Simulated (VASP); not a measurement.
VASP runs on ZrGe2 (space group Cmcm) share one base input (PBEsol GGA, plane waves, VASP's PBE PAW potentials (set 64)) and change the settings named in each case.

### POSCAR
```
ZrGe2
1
    1.9495060000    -7.7888000000     0.0000000000
    1.9495060000     7.7888000000     0.0000000000
    0.0000000000     0.0000000000     3.8611500000
Zr Ge
2 4
Direct
  0.1063300000   0.8936700000   0.2500000000
  0.8936700000   0.1063300000   0.7500000000
  0.4424000000   0.5576000000   0.2500000000
  0.5576000000   0.4424000000   0.7500000000
  0.2501800000   0.7498200000   0.7500000000
  0.7498200000   0.2501800000   0.2500000000
```

**KPOINTS**
```
Automatic mesh
0
Gamma
4 4 4
0 0 0
```

### INCAR
```
! general
SYSTEM  = ZrGe2
PREC    = Accurate
ENCUT   = 300   ! plane-wave cut-off (eV)
LREAL   = .False.
LASPH   = .True.   ! aspherical one-centre terms

! electronic loop
EDIFF   = 1E-6   ! SCF stop (eV)
NELM    = 100   ! most electronic steps
ALGO    = Normal
LMAXMIX = 4   ! l cut-off of mixed one-centre charges

! smearing
ISMEAR  = -1   ! Fermi-Dirac
SIGMA   = 0.1   ! width (eV)

! functional
GGA     = PS

! ions
ISIF    = 2   ! forces and stress, cell fixed

! output
LWAVE   = .False.
LCHARG  = .False.
```

POTCAR, in this order: Zr_sv Ge_d (PBE.64 set). Program: vasp_std.

```json
[
 {"change": "base run", "E(σ→0) (eV/atom)": "-6.9462", "pressure (GPa)": "-10.15", "−TS (eV)": "-0.0802"},
 {"change": "GGA removed, POTCAR Zr_sv Ge_d (LDA.64 set)", "E(σ→0) (eV/atom)": "-7.1755", "pressure (GPa)": "-12.50", "−TS (eV)": "-0.0811"},
 {"change": "GGA_COMPAT = .FALSE., LNONCOLLINEAR = .TRUE., LSORBIT = .TRUE., MAGMOM = 0.0 0.0 0.0 0.0 0.0 0.0 0.0 0.0 0.0 0.0 0.0 0.0 0.0 0.0 0.0 0.0 0.0 0.0, program vasp_ncl", "E(σ→0) (eV/atom)": "-6.9763", "pressure (GPa)": "-10.15", "−TS (eV)": "-0.0797"},
 {"change": "KPOINTS 4×4×3 Γ-centred mesh", "E(σ→0) (eV/atom)": "-6.9479", "pressure (GPa)": "-9.97", "−TS (eV)": "-0.0768"}
]
```
 Energies of different potentials or functionals have different zeros.  At 300 eV the pressure can carry a Pulay error.

Left out are runs that ran out of time, are held back, or changed the cell or the kind of run, fixed moments of cells without a moment, rows past the twelfth, gaps on odd meshes, pressures of charged cells and columns that move by less than the noise.

The structure comes from a computed database's ZrGe2 entry; how it stands against other phases isn't given here. The cell was not relaxed at this level, its lattice was scaled by up to 2.5 %.
